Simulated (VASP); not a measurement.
Given:

```xyz
2
Lattice="0.0000 3.1090 3.1090 3.1090 0.0000 3.1090 3.1090 3.1090 0.0000" Properties=species:S:1:pos:R:3 pbc="T T T"
Ca     0.0000     0.0000     0.0000
Te     3.1090     3.1090     3.1090
```

The numbers are results of LDA (Ceperley-Alder, Perdew-Zunger), VASP's LDA PAW potentials (set 64) (plane waves; VASP 6.6.1), not measurements. Numerical set-up: 520 eV cut-off, Gaussian smearing of 0.050 eV, potentials Ca_sv Te.

Unless said otherwise, spin-orbit coupling is left out, though it shifts the bands of the heavy elements here.

Task: Give the energies of bands 6 to 11 at the high-symmetry points, in eV from the valence-band maximum.

Result: 
```json
[
 {"band": "6", "Γ": "0.00", "X": "-2.98", "U": "-2.68", "L": "-3.74", "W": "-2.38"},
 {"band": "7", "Γ": "0.00", "X": "-1.19", "U": "-2.45", "L": "-1.36", "W": "-2.38"},
 {"band": "8", "Γ": "0.00", "X": "-1.19", "U": "-1.33", "L": "-1.36", "W": "-2.00"},
 {"band": "9", "Γ": "2.75", "X": "1.20", "U": "2.37", "L": "3.64", "W": "3.54"},
 {"band": "10", "Γ": "2.75", "X": "3.46", "U": "4.37", "L": "4.41", "W": "3.54"},
 {"band": "11", "Γ": "2.75", "X": "4.01", "U": "4.61", "L": "4.41", "W": "3.86"}
]
```

The gap is indirect, 1.19 eV, from the valence maximum at Γ to the conduction minimum at X.

The compound is CaTe in the rock salt structure. It was relaxed first, which changed the volume by -7 %.
